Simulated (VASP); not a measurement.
Calculation: PBE GGA, VASP's PBE PAW potentials (set 64) (plane waves; VASP).

The input files of a VASP run:

**INCAR**
```
PREC = Normal
LASPH = .TRUE.   # aspherical one-centre terms
EDIFFG = -0.03
IBRION = 2   # conjugate gradients
ISIF = 4   # ions and shape, fixed volume
NELM = 100
GGA = PE   # PBE
EDIFF = 1E-5   # SCF stop (eV)
SIGMA = 0.05   # width (eV)
NELMIN = 4
SYSTEM = BN bilayer
LCHARG = .FALSE.
ALGO = Normal   # blocked Davidson
ENCUT = 500
LWAVE = .TRUE.
NSW = 50
ISMEAR = 0
LREAL = .FALSE.   # projection in real space or not
```

POSCAR:
```
BN bilayer
1
    2.5121614511     0.0000000000     0.0000000000
   -1.2560807255     2.1755960275     0.0000000000
    0.0000000000     0.0000000000    22.0666548878
B N
2 2
Direct
  0.6666670000   0.3333330000   0.4138640000
  0.3333330000   0.6666670000   0.5861360000
  0.3333330000   0.6666670000   0.4138640000
  0.6666670000   0.3333330000   0.5861360000
```

**KPOINTS**
```
Automatic mesh
0
Gamma
12 12 1
0 0 0
```

POTCAR, in this order: B N (PBE.64 set). Program: vasp_std.

Question: Estimate the energy per atom (σ→0), band gap (on the k-mesh).

Answer: 
```yaml
energy per atom (σ→0): -8.800 eV/atom
band gap (on the k-mesh): 4.61 eV
```

**OSZICAR**
```
...
DAV:  12    -0.352005497476E+02   -0.35267E-03   -0.10240E-03   552   0.200E-01    0.236E-02
DAV:  13    -0.352012515917E+02   -0.70184E-03   -0.21515E-04   528   0.107E-01    0.238E-02
DAV:  14    -0.352015715371E+02   -0.31995E-03   -0.37656E-05   540   0.476E-02    0.629E-03
DAV:  15    -0.352018261131E+02   -0.25458E-03   -0.12742E-05   476   0.203E-02    0.270E-03
DAV:  16    -0.352019581754E+02   -0.13206E-03   -0.97467E-06   440   0.159E-02    0.340E-03
DAV:  17    -0.352019833798E+02   -0.25204E-04   -0.20368E-06   380   0.868E-03    0.673E-04
DAV:  18    -0.352019880404E+02   -0.46606E-05   -0.44188E-07   396   0.412E-03
   1 F= -.35201988E+02 E0= -.35201988E+02  d E =-.352020E+02
```

The cell is a two-layer sheet with vacuum, built from BN (hex). The run has no dispersion correction, which PBE needs to bind such layers properly: they sit clearly further apart here than in bulk BN, so the gap is that of a too weakly coupled bilayer.
